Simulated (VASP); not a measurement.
```
Fe
1.0
    0.00000     1.70026     1.70026
    1.70026     0.00000     1.70026
    1.70026     1.70026     0.00000
Fe
1
Cartesian
  0.00000   0.00000   0.00000
```

All values below come from PBEsol GGA, VASP's PBE PAW potentials (set 64) (plane waves; VASP). Settings: 400 eV cut-off, Gaussian smearing of 0.050 eV, potentials Fe.

Q: Estimate the band gap (along the path) with the smallest direct gap where there is one.

A: 
```json
{
 "band gap (along the path)": "none (metal, semimetal or under 0.01 eV)"
}
```

Only differences to runs with the same potentials and settings are physical.

The structure comes from a measured Fe entry (Fm-3m) of the Crystallography Open Database, whose conditions weren't checked. It was relaxed first, which changed the volume by -17 %. The run is not spin-polarised, so no magnetic state was tried.
